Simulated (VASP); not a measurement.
# Vibrations of WSe2 at several levels of theory

How much do the zone-centre frequencies of WSe2 depend on the functional? The starting structure is a measured crystal structure from the Crystallography Open Database.

Program: VASP 6.6.1. Level of theory: Kohn-Sham DFT with plane waves and PAW; LDA, PBEsol, PBE, PBEsol + D3(BJ), r2SCAN, LDA+U (W d 6.2 eV) and r2SCAN + rVV10. Results are calculated unless marked as measured.

## 1. The structure

It takes space group P6_3/mmc (No. 194, hexagonal). Conventional cell: a = 3.282 Å, b = 3.282 Å, c = 12.960 Å, α = 90.00°, β = 90.00°, γ = 120.00°. Nearest to W lie 6 Se at 2.53 Å. Se has 3 W at 2.53 Å nearest. Farther neighbours and most contacts between anions are not listed.

## 2. Modes with LDA

LDA, the lowest rung, knows the local density alone. The cell comes from a relaxation at this level, not shown (117.23 Å³).

INCAR

```
SYSTEM = WSe2
PREC = Accurate
ENCUT = 450
EDIFF = 1E-08
NELM = 100
ISMEAR = 0
SIGMA = 0.03
LREAL = .FALSE.
ALGO = Normal
GGA = CA
NBANDS = 24
LASPH = .TRUE.
LORBIT = 11
LWAVE = .FALSE.
LCHARG = .FALSE.
KPAR = 8
IBRION = 6
NFREE = 2
POTIM = 0.015
NSW = 1
ISIF = 2
```

POSCAR

```
WSe2
1.0
    3.2493452226      0.0000000000      0.0000000000
   -1.6246726113      2.8140155084      0.0000000000
    0.0000000000      0.0000000000     12.8205758161
W Se
2 4
Direct
    0.6666666667      0.3333333333      0.7500000000
    0.3333333333      0.6666666667      0.2500000000
    0.6666666667      0.3333333333      0.3801040014
    0.3333333333      0.6666666667      0.8801040014
    0.6666666667      0.3333333333      0.1198959986
    0.3333333333      0.6666666667      0.6198959986
```

KPOINTS

```
Automatic mesh
0
Gamma
9 9 2
0 0 0
```

Potentials, in the order of the species: W and Se (LDA family, release 64).

Command:

```bash
$ mpirun -np 8 vasp_std
```

Log:

```text
[banner, memory and clock lines left out]
running    8 mpi-ranks, on    1 nodes
 distrk:  each k-point on    1 cores,    8 groups
 distr:  one band on    1 cores,    1 groups

 POSCAR found type information on POSCAR W Se
 POSCAR found :  2 types and       6 ions
|                                                                             |
|           W    W    AA    RRRRR   N    N  II  N    N   GGGG   !!!           |
|           W    W   A  A   R    R  NN   N  II  NN   N  G    G  !!!           |
|           W    W  A    A  R    R  N N  N  II  N N  N  G       !!!           |
|           W WW W  AAAAAA  RRRRR   N  N N  II  N  N N  G  GGG   !            |
|           WW  WW  A    A  R   R   N   NN  II  N   NN  G    G                |
|           W    W  A    A  R    R  N    N  II  N    N   GGGG   !!!           |
|                                                                             |
|     For optimal performance we recommend to set                             |
|       NCORE = 2 up to number-of-cores-per-socket                            |
|     NCORE specifies how many cores store one orbital (NPAR=cpu/NCORE).      |
|     This setting can greatly improve the performance of VASP for DFT.       |
|     The default, NCORE=1 might be grossly inefficient on modern             |
|     multi-core architectures or massively parallel machines. Do your        |
|     Unfortunately you need to use the default for GW and RPA                |
|     calculations (for HF NCORE is supported but not extensively tested      |
|     yet).                                                                   |
|                                                                             |

 LDA part: xc-table for (Slater(with rela. corr.)+CA(PZ))
 , standard interpolation
 POSCAR, INCAR and KPOINTS ok, starting setup
 FFT: planning ... GRIDC
 FFT: planning ... GRID_SOFT
 FFT: planning ... GRID
 WAVECAR not read
 entering main loop
       N       E                     dE             d eps       ncg     rms          rms(c)
DAV:   1     0.163151572974E+03    0.16315E+03   -0.14668E+04  1152   0.117E+03
DAV:   2    -0.380372192063E+02   -0.20119E+03   -0.19399E+03  1584   0.236E+02
DAV:   3    -0.504286370918E+02   -0.12391E+02   -0.12296E+02  1504   0.614E+01
DAV:   4    -0.506522735393E+02   -0.22364E+00   -0.22303E+00  1496   0.831E+00
DAV:   5    -0.506576216052E+02   -0.53481E-02   -0.53448E-02  1560   0.109E+00    0.328E+01
DAV:   6    -0.491049450514E+02    0.15527E+01   -0.68903E+00  1632   0.122E+01    0.133E+01
DAV:   7    -0.488554860812E+02    0.24946E+00   -0.39879E+00  1504   0.981E+00    0.728E+00
DAV:   8    -0.486621293751E+02    0.19336E+00   -0.61462E-01  1544   0.445E+00    0.939E-01
DAV:   9    -0.486609076063E+02    0.12218E-02   -0.63599E-02  1560   0.130E+00    0.270E-01
DAV:  10    -0.486596943627E+02    0.12132E-02   -0.66475E-03  1576   0.440E-01    0.185E-01
DAV:  11    -0.486596859270E+02    0.84356E-05   -0.98342E-04  1520   0.167E-01    0.626E-02
DAV:  12    -0.486595956359E+02    0.90291E-04   -0.34777E-04  1592   0.102E-01    0.240E-02
DAV:  13    -0.486595969889E+02   -0.13530E-05   -0.21962E-05  1464   0.259E-02    0.783E-03
DAV:  14    -0.486595968871E+02    0.10185E-06   -0.55000E-06  1608   0.108E-02    0.775E-03
DAV:  15    -0.486595965841E+02    0.30297E-06   -0.13493E-06  1648   0.633E-03    0.617E-04
DAV:  16    -0.486595965881E+02   -0.40395E-08   -0.49640E-08  1424   0.124E-03
   1 F= -.48659597E+02 E0= -.48659597E+02  d E =-.338651E-18
[... from here on, the cycles between the ionic steps are left out ...]
   2 F= -.48657407E+02 E0= -.48657407E+02  d E =-.120840E-18
   3 F= -.48657407E+02 E0= -.48657407E+02  d E =-.120247E-18
   4 F= -.48656224E+02 E0= -.48656224E+02  d E =-.968769E-18
   5 F= -.48656224E+02 E0= -.48656224E+02  d E =-.967583E-18
   6 F= -.48658542E+02 E0= -.48658542E+02  d E =-.242232E-18
   7 F= -.48658542E+02 E0= -.48658542E+02  d E =-.242253E-18
   8 F= -.48657737E+02 E0= -.48657737E+02  d E =-.570065E-17
 Finite differences progress:
  Degree of freedom:   4/  4
  Displacement:        1/  2
  Total:               7/  8
 bond charge predicted
       N       E                     dE             d eps       ncg     rms          rms(c)
DAV:   1    -0.486557562036E+02    0.19806E-02   -0.80683E-01  1168   0.398E+00    0.432E-01
DAV:   2    -0.486577601040E+02   -0.20039E-02   -0.26824E-02  1520   0.882E-01    0.357E-01
DAV:   3    -0.486577113387E+02    0.48765E-04   -0.32003E-04  1320   0.104E-01    0.257E-01
DAV:   4    -0.486576543658E+02    0.56973E-04   -0.19964E-04  1520   0.717E-02    0.179E-02
DAV:   5    -0.486576507685E+02    0.35972E-05   -0.26048E-05  1480   0.341E-02    0.128E-02
DAV:   6    -0.486576500451E+02    0.72340E-06   -0.48546E-06  1520   0.132E-02    0.707E-03
DAV:   7    -0.486576495817E+02    0.46347E-06   -0.20802E-06  1408   0.763E-03    0.331E-03
DAV:   8    -0.486576495724E+02    0.92905E-08   -0.41903E-07  1536   0.346E-03    0.105E-03
DAV:   9    -0.486576495730E+02   -0.63164E-09   -0.51003E-08  1360   0.118E-03
   9 F= -.48657650E+02 E0= -.48657650E+02  d E =-.599909E-19
 Finite differences progress:
  Degree of freedom:   4/  4
  Displacement:        2/  2
  Total:               8/  8
```

Wall time 86 s (8 MPI ranks of Intel Xeon Platinum 8488C (Sapphire Rapids), shared host); peak memory 3.4 GiB.

The logs omit lines about the potential files and the build; timing stands in the text.

From OUTCAR (step 2):

```text
ion  position               nearest neighbor table
   1  0.667  0.333  0.750-   4 2.51   6 2.51   4 2.51   6 2.51   4 2.51   6 2.51
   2  0.333  0.667  0.250-   3 2.51   5 2.51   3 2.51   5 2.51   3 2.51   5 2.51
   3  0.667  0.333  0.380-   2 2.51   2 2.51   2 2.51
   4  0.333  0.667  0.880-   1 2.51   1 2.51   1 2.51
   5  0.667  0.333  0.120-   2 2.51   2 2.51   2 2.51
   6  0.333  0.667  0.620-   1 2.51   1 2.51   1 2.51

  LATTYP: Found a hexagonal cell.
 ALAT       =     3.2493452226
 C/A-ratio  =     3.9455874762

 Subroutine GETGRP returns: Found 24 space group operations
 (whereof 12 operations were pure point group operations)

The static configuration has the point symmetry D_3d.
 The point group associated with its full space group is D_6h.

 Found     24 irreducible k-points:

   k-points           NKPTS =     24   k-points in BZ     NKDIM =     24   number of bands    NBANDS=     24

   dimension x,y,z NGX =    24 NGY =   24 NGZ =   90
   dimension x,y,z NGXF=    48 NGYF=   48 NGZF=  180

   ENCUT  =  450.0 eV  33.07 Ry    5.75 a.u.   5.62  5.62 22.18*2*pi/ulx,y,z

   NELECT =      36.0000    total number of electrons

 k-points in reciprocal lattice and weights: Automatic mesh
   0.00000000  0.00000000  0.00000000       0.006
   0.11111111 -0.00000000  0.00000000       0.037
   0.22222222  0.00000000  0.00000000       0.037
   0.33333333  0.00000000  0.00000000       0.037
   0.44444444  0.00000000  0.00000000       0.037
   0.11111111  0.11111111  0.00000000       0.037
   0.22222222  0.11111111  0.00000000       0.074
   0.33333333  0.11111111  0.00000000       0.074
   0.44444444  0.11111111  0.00000000       0.037
[...]
0.33333333  0.22222222  0.50000000       0.074
   0.33333333  0.33333333  0.50000000       0.012

 average (electrostatic) potential at core
       1 -40.5310       2 -40.5291       3 -58.9193       4 -58.9099       5 -58.9184
       6 -58.9077

 E-fermi :   5.8878

 k-point     1 :       0.0000    0.0000    0.0000
  band No.  band energies     occupation
    ...
     14       4.2098      2.00000
     15       4.2098      2.00000
     16       4.4358      2.00000
     17       4.7150      2.00000
     18       5.7101      2.00000
     19       8.4477      0.00000
     20       8.4477      0.00000
     21       8.5054      0.00000
     22       8.5054      0.00000
     23       8.5621      0.00000
    ...

 k-point     2 :       0.1111   -0.0000    0.0000
  band No.  band energies     occupation
    ...
     14       3.9007      2.00000
     15       4.0817      2.00000
     16       4.4884      2.00000
     17       4.9254      2.00000
     18       5.3899      2.00000
     19       7.9186      0.00000
     20       8.1067      0.00000
     21       8.2250      0.00000
     22       8.2614      0.00000
     23       8.2836      0.00000
    ...

 k-point     3 :       0.2222    0.0000    0.0000
  band No.  band energies     occupation
    ...
     14       3.6276      2.00000
     15       3.7157      2.00000
     16       4.3789      2.00000
     17       4.4100      2.00000
     18       4.5737      2.00000
     19       7.0403      0.00000
     20       7.8254      0.00000
     21       7.9568      0.00000
     22       8.0097      0.00000
     23       8.1256      0.00000
    ...

  Total        0.1853892      0.1853892      0.4548267      0.0000000      0.0000000      0.0000000
  in kB        2.5337577      2.5337577      6.2162238      0.0000000      0.0000000      0.0000000
  external PRESSURE =       3.7612464 kB  Pullay stress =       0.0000000 kB

  energy-cutoff  :      450.00
  volume of cell :      117.23
      direct lattice vectors                 reciprocal lattice vectors
     3.249345223  0.000000000  0.000000000     0.307754311  0.177682034  0.000000000
    -1.624672611  2.814015508  0.000000000     0.000000000  0.355364069  0.000000000
     0.000000000  0.000000000 12.820575816     0.000000000  0.000000000  0.077999617

 POSITION                                       TOTAL-FORCE (eV/Angst)
 -----------------------------------------------------------------------------------
      1.62467      0.93801      9.61543        -0.000000      0.000000     -0.000025
     -0.00000      1.87601      3.20514        -0.000000      0.000000     -0.226805
      1.62467      0.93801      4.85815        -0.000000     -0.000000      0.259576
     -0.00000      1.87601     11.28344         0.000000      0.000000      0.000638
      1.62467      0.93801      1.53714         0.000000      0.000000     -0.028206
     -0.00000      1.87601      7.94742         0.000000      0.000000     -0.005178
 -----------------------------------------------------------------------------------
    total drift:                                0.000000      0.000000      0.000172

  FREE ENERGIE OF THE ION-ELECTRON SYSTEM (eV)
  ---------------------------------------------------
  free  energy   TOTEN  =       -48.6576495730 eV

  energy  without entropy=      -48.6576495730  energy(sigma->0) =      -48.65764957

 Eigenvectors and eigenvalues of the dynamical matrix
 ----------------------------------------------------

   1 f  =    9.315290 THz    58.529696 2PiTHz  310.724642 cm-1    38.524928 meV
             X         Y         Z           dx          dy          dz
      1.624673  0.938005  9.615432    -0.000000    0.000000   -0.477268
     -0.000000  1.876010  3.205144     0.000000   -0.000000    0.477268
      1.624673  0.938005  4.873152    -0.000000    0.000000   -0.368928
     -0.000000  1.876010 11.283440     0.000000   -0.000000    0.368928
      1.624673  0.938005  1.537136    -0.000000    0.000000   -0.368928
     -0.000000  1.876010  7.947424     0.000000   -0.000000    0.368928

   2 f  =    9.241435 THz    58.065651 2PiTHz  308.261106 cm-1    38.219489 meV
             X         Y         Z           dx          dy          dz
      1.624673  0.938005  9.615432     0.000000   -0.000000    0.480607
     -0.000000  1.876010  3.205144     0.000000   -0.000000    0.480607
      1.624673  0.938005  4.873152    -0.000000    0.000000   -0.366754
     -0.000000  1.876010 11.283440    -0.000000    0.000000   -0.366754
      1.624673  0.938005  1.537136    -0.000000    0.000000   -0.366754
     -0.000000  1.876010  7.947424    -0.000000    0.000000   -0.366754

   3 f  =    7.644979 THz    48.034821 2PiTHz  255.009059 cm-1    31.617079 meV
             X         Y         Z           dx          dy          dz
      1.624673  0.938005  9.615432    -0.000000    0.000000   -0.000000
     -0.000000  1.876010  3.205144    -0.000000   -0.000000   -0.000000
      1.624673  0.938005  4.873152     0.000000    0.000000    0.500000
     -0.000000  1.876010 11.283440     0.000000   -0.000000    0.500000
      1.624673  0.938005  1.537136     0.000000    0.000000   -0.500000
     -0.000000  1.876010  7.947424     0.000000   -0.000000   -0.500000

   4 f  =    7.562482 THz    47.516473 2PiTHz  252.257232 cm-1    31.275897 meV
             X         Y         Z           dx          dy          dz
      1.624673  0.938005  9.615432    -0.000000    0.000000    0.000000
     -0.000000  1.876010  3.205144     0.000000    0.000000    0.000000
      1.624673  0.938005  4.873152    -0.000000   -0.000000   -0.500000
     -0.000000  1.876010 11.283440     0.000000   -0.000000    0.500000
      1.624673  0.938005  1.537136    -0.000000   -0.000000    0.500000
     -0.000000  1.876010  7.947424     0.000000   -0.000000   -0.500000

   5 f  =    7.469019 THz    46.929232 2PiTHz  249.139666 cm-1    30.889368 meV
             X         Y         Z           dx          dy          dz
      1.624673  0.938005  9.615432     0.480672   -0.000000    0.000000
     -0.000000  1.876010  3.205144     0.480672   -0.000000   -0.000000
      1.624673  0.938005  4.873152    -0.366712    0.000000    0.000000
     -0.000000  1.876010 11.283440    -0.366712    0.000000   -0.000000
      1.624673  0.938005  1.537136    -0.366712    0.000000   -0.000000
     -0.000000  1.876010  7.947424    -0.366712    0.000000    0.000000

   6 f  =    7.469019 THz    46.929232 2PiTHz  249.139666 cm-1    30.889368 meV
             X         Y         Z           dx          dy          dz
      1.624673  0.938005  9.615432    -0.000000   -0.480672   -0.000000
     -0.000000  1.876010  3.205144    -0.000000   -0.480672    0.000000
      1.624673  0.938005  4.873152     0.000000    0.366712   -0.000000
     -0.000000  1.876010 11.283440     0.000000    0.366712    0.000000
      1.624673  0.938005  1.537136     0.000000    0.366712    0.000000
     -0.000000  1.876010  7.947424     0.000000    0.366712   -0.000000

   7 f  =    7.462680 THz    46.889400 2PiTHz  248.928204 cm-1    30.863150 meV
             X         Y         Z           dx          dy          dz
      1.624673  0.938005  9.615432     0.479924   -0.000001   -0.000000
     -0.000000  1.876010  3.205144    -0.479924    0.000001    0.000000
      1.624673  0.938005  4.873152     0.367201   -0.000001   -0.000000
     -0.000000  1.876010 11.283440    -0.367201    0.000001    0.000000
      1.624673  0.938005  1.537136     0.367201   -0.000001    0.000000
     -0.000000  1.876010  7.947424    -0.367201    0.000001   -0.000000

   8 f  =    7.462680 THz    46.889400 2PiTHz  248.928204 cm-1    30.863150 meV
             X         Y         Z           dx          dy          dz
      1.624673  0.938005  9.615432    -0.000001   -0.479924   -0.000000
     -0.000000  1.876010  3.205144     0.000001    0.479924   -0.000000
      1.624673  0.938005  4.873152    -0.000001   -0.367201    0.000000
     -0.000000  1.876010 11.283440     0.000001    0.367201    0.000000
      1.624673  0.938005  1.537136    -0.000001   -0.367201   -0.000000
     -0.000000  1.876010  7.947424     0.000001    0.367201   -0.000000

   9 f  =    5.304150 THz    33.326956 2PiTHz  176.927391 cm-1    21.936191 meV
             X         Y         Z           dx          dy          dz
      1.624673  0.938005  9.615432     0.000000   -0.000000   -0.000000
     -0.000000  1.876010  3.205144     0.000000   -0.000000   -0.000000
      1.624673  0.938005  4.873152     0.500000    0.000006    0.000000
     -0.000000  1.876010 11.283440     0.500000    0.000006   -0.000000
      1.624673  0.938005  1.537136    -0.500000   -0.000006   -0.000000
     -0.000000  1.876010  7.947424    -0.500000   -0.000006   -0.000000

  10 f  =    5.304150 THz    33.326956 2PiTHz  176.927391 cm-1    21.936191 meV
             X         Y         Z           dx          dy          dz
      1.624673  0.938005  9.615432     0.000000    0.000000    0.000000
     -0.000000  1.876010  3.205144     0.000000    0.000000    0.000000
      1.624673  0.938005  4.873152     0.000006   -0.500000    0.000000
     -0.000000  1.876010 11.283440     0.000006   -0.500000    0.000000
      1.624673  0.938005  1.537136    -0.000006    0.500000    0.000000
     -0.000000  1.876010  7.947424    -0.000006    0.500000    0.000000

  11 f  =    5.254578 THz    33.015487 2PiTHz  175.273852 cm-1    21.731178 meV
             X         Y         Z           dx          dy          dz
      1.624673  0.938005  9.615432     0.000000   -0.000000   -0.000000
     -0.000000  1.876010  3.205144    -0.000000   -0.000000    0.000000
      1.624673  0.938005  4.873152    -0.500000   -0.000002   -0.000000
     -0.000000  1.876010 11.283440     0.500000    0.000002   -0.000000
      1.624673  0.938005  1.537136     0.500000    0.000002    0.000000
     -0.000000  1.876010  7.947424    -0.500000   -0.000002   -0.000000

  12 f  =    5.254578 THz    33.015487 2PiTHz  175.273852 cm-1    21.731178 meV
             X         Y         Z           dx          dy          dz
      1.624673  0.938005  9.615432    -0.000000   -0.000000   -0.000000
     -0.000000  1.876010  3.205144     0.000000    0.000000    0.000000
      1.624673  0.938005  4.873152     0.000002   -0.500000    0.000000
     -0.000000  1.876010 11.283440    -0.000002    0.500000   -0.000000
      1.624673  0.938005  1.537136    -0.000002    0.500000    0.000000
     -0.000000  1.876010  7.947424     0.000002   -0.500000   -0.000000

  13 f  =    1.150230 THz     7.227106 2PiTHz   38.367533 cm-1     4.756966 meV
             X         Y         Z           dx          dy          dz
      1.624673  0.938005  9.615432     0.000000    0.000000    0.521743
     -0.000000  1.876010  3.205144    -0.000000   -0.000000   -0.521743
      1.624673  0.938005  4.873152    -0.000000   -0.000000   -0.337479
     -0.000000  1.876010 11.283440     0.000000    0.000000    0.337479
      1.624673  0.938005  1.537136    -0.000000   -0.000000   -0.337479
     -0.000000  1.876010  7.947424     0.000000    0.000000    0.337479
    [... 42 further lines ...]
     -0.000000  1.876010 11.283440     0.000000    0.000000   -0.339841
      1.624673  0.938005  1.537136     0.000000    0.000000   -0.339841
     -0.000000  1.876010  7.947424     0.000000    0.000000   -0.339841

 ELASTIC MODULI CONTR FROM IONIC RELAXATION (kBar)
 Direction    XX          YY          ZZ          XY          YZ          ZX
 --------------------------------------------------------------------------------
 XX        -473.2246   -302.1460   -985.2411      0.0000      0.0000      0.0000
 YY        -302.1460   -473.2246   -985.2411      0.0000     -0.0000     -0.0000
 ZZ        -985.2411   -985.2411  -2503.8352      0.0000      0.0000     -0.0000
 XY           0.0000      0.0000      0.0000    -85.5393     -0.0000      0.0000
 YZ          -0.0000     -0.0000      0.0000     -0.0000  -1234.2392     -0.0000
 ZX           0.0000     -0.0000     -0.0000     -0.0000     -0.0000  -1234.2391
 --------------------------------------------------------------------------------

 total charge
# of ion       s       p       d       tot
------------------------------------------
    1        0.549   0.644   4.277   5.470
    2        0.549   0.644   4.277   5.470
    3        1.480   2.364   0.076   3.919
    4        1.480   2.364   0.076   3.919
    5        1.480   2.364   0.076   3.919
    6        1.480   2.364   0.076   3.919
--------------------------------------------------
tot          7.017  10.742   8.857  26.616

[... 3 further parts left out ...]
```

The last energy, forces, stress and levels in OUTCAR belong to the last displaced cell, not to the cell of POSCAR. The data set W keeps the semicore shell frozen, which is cheaper and a little less accurate.

LDA: the zone-centre modes are B1g (2) 310.7, A2u 308.3, A1g 255.0, B2u 252.3, E1g 176.9, E2u 175.3, B1g (1) 38.4, E2g 24.8 cm⁻¹ (levels within 1 cm⁻¹ of another are left out).

[end of part 1 of 3]

[Lines on the potential files, build, host, timing and source positions are cut from VASP's logs without a mark.]

[Logs are printed without paths, hosts, clocks, repeated set-up lines and the standing remarks that a program may print on its own settings, such as how far it seeks lower states.]

[Hosts, paths, dates, database ids (printed as entryN), source tags and the programs' standing remarks are cut or masked in the printed files.]
